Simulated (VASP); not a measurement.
OSZICAR of a VASP run on WS2:

OSZICAR:
```
...
DAV:   2    -0.239956676443E+02    0.10604E+01   -0.87115E+00   835   0.199E+01    0.434E+00
DAV:   3    -0.236073303240E+02    0.38834E+00   -0.11367E+00   743   0.773E+00    0.310E+00
DAV:   4    -0.235407424602E+02    0.66588E-01   -0.14121E-01   835   0.254E+00    0.159E+00
DAV:   5    -0.234982511860E+02    0.42491E-01   -0.82318E-02   812   0.177E+00    0.421E-01
DAV:   6    -0.234915489825E+02    0.67022E-02   -0.94450E-03   856   0.596E-01    0.224E-01
DAV:   7    -0.234888206514E+02    0.27283E-02   -0.44111E-03   802   0.356E-01    0.837E-02
DAV:   8    -0.234884749365E+02    0.34571E-03   -0.15161E-03   672   0.193E-01    0.792E-02
DAV:   9    -0.234885227680E+02   -0.47832E-04   -0.64328E-05   770   0.477E-02    0.393E-02
DAV:  10    -0.234889095708E+02   -0.38680E-03   -0.10947E-03   692   0.125E-01    0.361E-02
DAV:  11    -0.234889174083E+02   -0.78375E-05   -0.24277E-05   740   0.245E-02
   2 F= -.23488917E+02 E0= -.23488917E+02  d E =-.529215E+00
       N       E                     dE             d eps       ncg     rms          rms(c)
DAV:   1    -0.237191930928E+02   -0.23028E+00   -0.65220E+00   646   0.225E+01    0.227E+00
DAV:   2    -0.236003511718E+02    0.11884E+00   -0.97827E-01   795   0.587E+00    0.176E+00
DAV:   3    -0.235764290382E+02    0.23922E-01   -0.10773E-01   759   0.233E+00    0.805E-01
DAV:   4    -0.235614903962E+02    0.14939E-01   -0.36077E-02   802   0.115E+00    0.528E-01
DAV:   5    -0.235585529068E+02    0.29375E-02   -0.68344E-03   839   0.513E-01    0.218E-01
DAV:   6    -0.235576011197E+02    0.95179E-03   -0.73158E-04   816   0.167E-01    0.671E-02
DAV:   7    -0.235571534915E+02    0.44763E-03   -0.40915E-04   769   0.885E-02    0.355E-02
DAV:   8    -0.235570630689E+02    0.90423E-04   -0.43213E-04   833   0.954E-02    0.286E-02
DAV:   9    -0.235572689062E+02   -0.20584E-03   -0.57646E-05   785   0.418E-02    0.883E-03
DAV:  10    -0.235573577002E+02   -0.88794E-04   -0.69184E-06   491   0.138E-02    0.820E-03
DAV:  11    -0.235574896023E+02   -0.13190E-03   -0.78425E-06   625   0.114E-02    0.370E-03
DAV:  12    -0.235575299818E+02   -0.40379E-04   -0.10263E-06   484   0.479E-03    0.190E-03
DAV:  13    -0.235575536449E+02   -0.23663E-04   -0.11762E-06   539   0.342E-03    0.644E-04
DAV:  14    -0.235575575042E+02   -0.38593E-05   -0.19456E-07   355   0.167E-03
   3 F= -.23557558E+02 E0= -.23557558E+02  d E =-.597855E+00
       N       E                     dE             d eps       ncg     rms          rms(c)
DAV:   1    -0.235583610245E+02   -0.80738E-03   -0.25482E-02   646   0.140E+00    0.133E-01
DAV:   2    -0.235579175838E+02    0.44344E-03   -0.32507E-03   813   0.342E-01    0.102E-01
DAV:   3    -0.235578207242E+02    0.96860E-04   -0.37855E-04   776   0.139E-01    0.496E-02
DAV:   4    -0.235577525262E+02    0.68198E-04   -0.12706E-04   856   0.675E-02    0.322E-02
DAV:   5    -0.235577390232E+02    0.13503E-04   -0.24267E-05   611   0.313E-02    0.127E-02
DAV:   6    -0.235577451076E+02   -0.60844E-05   -0.31105E-06   323   0.129E-02
   4 F= -.23557745E+02 E0= -.23557745E+02  d E =-.598043E+00
       N       E                     dE             d eps       ncg     rms          rms(c)
DAV:   1    -0.236753183940E+02   -0.11758E+00   -0.58273E+00   646   0.180E+01    0.284E+00
DAV:   2    -0.236313518042E+02    0.43967E-01   -0.54875E-01   670   0.493E+00    0.123E+00
DAV:   3    -0.236190489550E+02    0.12303E-01   -0.31155E-02   662   0.144E+00    0.587E-01
DAV:   4    -0.236123818236E+02    0.66671E-02   -0.19789E-02   826   0.795E-01    0.344E-01
DAV:   5    -0.236116869587E+02    0.69486E-03   -0.13950E-03   823   0.229E-01    0.750E-02
DAV:   6    -0.236113839058E+02    0.30305E-03   -0.40957E-04   828   0.122E-01    0.555E-02
DAV:   7    -0.236112387074E+02    0.14520E-03   -0.15383E-04   806   0.706E-02    0.301E-02
DAV:   8    -0.236112270918E+02    0.11616E-04   -0.33854E-05   742   0.290E-02    0.227E-02
DAV:   9    -0.236113469061E+02   -0.11981E-03   -0.11133E-04   762   0.456E-02    0.219E-02
DAV:  10    -0.236114014476E+02   -0.54542E-04   -0.59197E-06   454   0.148E-02    0.205E-02
DAV:  11    -0.236114786293E+02   -0.77182E-04   -0.70117E-06   573   0.141E-02    0.716E-03
DAV:  12    -0.236115089300E+02   -0.30301E-04   -0.23184E-06   501   0.629E-03    0.662E-03
DAV:  13    -0.236115291522E+02   -0.20222E-04   -0.11945E-06   406   0.508E-03    0.198E-03
DAV:  14    -0.236115386264E+02   -0.94742E-05   -0.59020E-07   490   0.338E-03
   5 F= -.23611539E+02 E0= -.23611539E+02  d E =-.537935E-01
       N       E                     dE             d eps       ncg     rms          rms(c)
DAV:   1    -0.238550027032E+02   -0.24347E+00   -0.18166E+01   646   0.319E+01    0.558E+00
DAV:   2    -0.237220072677E+02    0.13300E+00   -0.17603E+00   670   0.896E+00    0.230E+00
DAV:   3    -0.236852902114E+02    0.36717E-01   -0.95169E-02   646   0.257E+00    0.117E+00
DAV:   4    -0.236638368705E+02    0.21453E-01   -0.58745E-02   825   0.139E+00    0.660E-01
DAV:   5    -0.236614775802E+02    0.23593E-02   -0.41020E-03   824   0.394E-01    0.159E-01
DAV:   6    -0.236602136109E+02    0.12640E-02   -0.13564E-03   839   0.222E-01    0.103E-01
DAV:   7    -0.236596134724E+02    0.60014E-03   -0.50561E-04   806   0.125E-01    0.653E-02
DAV:   8    -0.236595380012E+02    0.75471E-04   -0.15746E-04   836   0.584E-02    0.385E-02
DAV:   9    -0.236597991305E+02   -0.26113E-03   -0.36279E-04   804   0.822E-02    0.433E-02
DAV:  10    -0.236598982369E+02   -0.99106E-04   -0.19401E-05   523   0.294E-02    0.353E-02
DAV:  11    -0.236601111089E+02   -0.21287E-03   -0.20596E-05   619   0.242E-02    0.146E-02
DAV:  12    -0.236601543433E+02   -0.43234E-04   -0.43993E-06   487   0.105E-02    0.106E-02
DAV:  13    -0.236602199423E+02   -0.65599E-04   -0.39761E-06   560   0.911E-03    0.420E-03
DAV:  14    -0.236602428218E+02   -0.22880E-04   -0.10568E-06   486   0.529E-03    0.250E-03
DAV:  15    -0.236602477696E+02   -0.49478E-05   -0.17292E-07   323   0.294E-03
   6 F= -.23660248E+02 E0= -.23660248E+02  d E =-.102503E+00
       N       E                     dE             d eps       ncg     rms          rms(c)
DAV:   1    -0.236810265560E+02   -0.20784E-01   -0.16541E+00   646   0.954E+00    0.146E+00
DAV:   2    -0.236678537373E+02    0.13173E-01   -0.15095E-01   670   0.262E+00    0.663E-01
DAV:   3    -0.236645462504E+02    0.33075E-02   -0.77380E-03   646   0.740E-01    0.315E-01
DAV:   4    -0.236626315585E+02    0.19147E-02   -0.56719E-03   827   0.436E-01    0.157E-01
DAV:   5    -0.236625122558E+02    0.11930E-03   -0.29686E-04   818   0.119E-01    0.471E-02
DAV:   6    -0.236624191604E+02    0.93095E-04   -0.14141E-04   814   0.769E-02    0.294E-02
DAV:   7    -0.236623846878E+02    0.34473E-04   -0.53493E-05   729   0.425E-02    0.137E-02
DAV:   8    -0.236623941967E+02   -0.95089E-05   -0.80476E-06   388   0.173E-02
   7 F= -.23662394E+02 E0= -.23662394E+02  d E =-.104649E+00
       N       E                     dE             d eps       ncg     rms          rms(c)
DAV:   1    -0.239700170493E+02   -0.30763E+00   -0.93596E+00   646   0.276E+01    0.324E+00
DAV:   2    -0.237409647736E+02    0.22905E+00   -0.15965E+00   790   0.810E+00    0.206E+00
DAV:   3    -0.236921934255E+02    0.48771E-01   -0.11903E-01   701   0.268E+00    0.851E-01
DAV:   4    -0.236637530223E+02    0.28440E-01   -0.82227E-02   820   0.176E+00    0.612E-01
DAV:   5    -0.236626602059E+02    0.10928E-02   -0.35894E-03   826   0.466E-01    0.374E-01
DAV:   6    -0.236598810172E+02    0.27792E-02   -0.15637E-03   815   0.224E-01    0.142E-01
DAV:   7    -0.236587400494E+02    0.11410E-02   -0.95484E-04   832   0.147E-01    0.124E-01
DAV:   8    -0.236584132704E+02    0.32678E-03   -0.37993E-04   799   0.843E-02    0.681E-02
DAV:   9    -0.236584703963E+02   -0.57126E-04   -0.41445E-04   815   0.784E-02    0.183E-02
DAV:  10    -0.236587635698E+02   -0.29317E-03   -0.34561E-05   674   0.364E-02    0.207E-02
DAV:  11    -0.236589710702E+02   -0.20750E-03   -0.18198E-05   619   0.185E-02    0.159E-02
DAV:  12    -0.236591203990E+02   -0.14933E-03   -0.53856E-06   605   0.106E-02    0.837E-03
DAV:  13    -0.236591918003E+02   -0.71401E-04   -0.25779E-06   571   0.721E-03    0.219E-03
DAV:  14    -0.236592173265E+02   -0.25526E-04   -0.77029E-07   424   0.496E-03    0.910E-04
DAV:  15    -0.236592229791E+02   -0.56526E-05   -0.12823E-07   323   0.201E-03
   8 F= -.23659223E+02 E0= -.23659223E+02  d E =0.317122E-02
       N       E                     dE             d eps       ncg     rms          rms(c)
DAV:   1    -0.237537145163E+02   -0.94497E-01   -0.26107E+00   646   0.147E+01    0.154E+00
DAV:   2    -0.236920708404E+02    0.61644E-01   -0.35032E-01   803   0.379E+00    0.995E-01
DAV:   3    -0.236798293519E+02    0.12241E-01   -0.26575E-02   738   0.126E+00    0.432E-01
DAV:   4    -0.236725012612E+02    0.73281E-02   -0.19317E-02   848   0.847E-01    0.285E-01
DAV:   5    -0.236723765969E+02    0.12466E-03   -0.10999E-03   807   0.256E-01    0.145E-01
DAV:   6    -0.236723312898E+02    0.45307E-04   -0.41789E-04   689   0.122E-01    0.330E-02
DAV:   7    -0.236724382103E+02   -0.10692E-03   -0.18135E-04   796   0.749E-02    0.392E-02
DAV:   8    -0.236727443583E+02   -0.30615E-03   -0.15993E-04   677   0.554E-02    0.211E-02
DAV:   9    -0.236729915291E+02   -0.24717E-03   -0.97623E-05   791   0.381E-02    0.987E-03
DAV:  10    -0.236732103315E+02   -0.21880E-03   -0.71709E-05   720   0.291E-02    0.892E-03
DAV:  11    -0.236732476696E+02   -0.37338E-04   -0.44275E-06   605   0.889E-03    0.541E-03
DAV:  12    -0.236732936676E+02   -0.45998E-04   -0.58956E-06   630   0.781E-03    0.226E-03
DAV:  13    -0.236733033681E+02   -0.97005E-05   -0.35985E-07   377   0.385E-03
   9 F= -.23673303E+02 E0= -.23673303E+02  d E =-.109092E-01
```

Problem. Which electronic solver shows in the log?

Solution. It is blocked Davidson (ALGO = Normal, or the opening steps of other solvers). The INCAR had ALGO = Normal.

Problem. Can the final energy be trusted as converged?

Solution. The run converged. It stopped with EDIFF = 1E-5, NELM = 100, NSW = 50 and EDIFFG = -0.03 after 9 ionic steps (PBE GGA, plane waves, VASP's PBE PAW potentials (set 64)).

The cell is a sheet with vacuum, built from WS2 (2H layered).
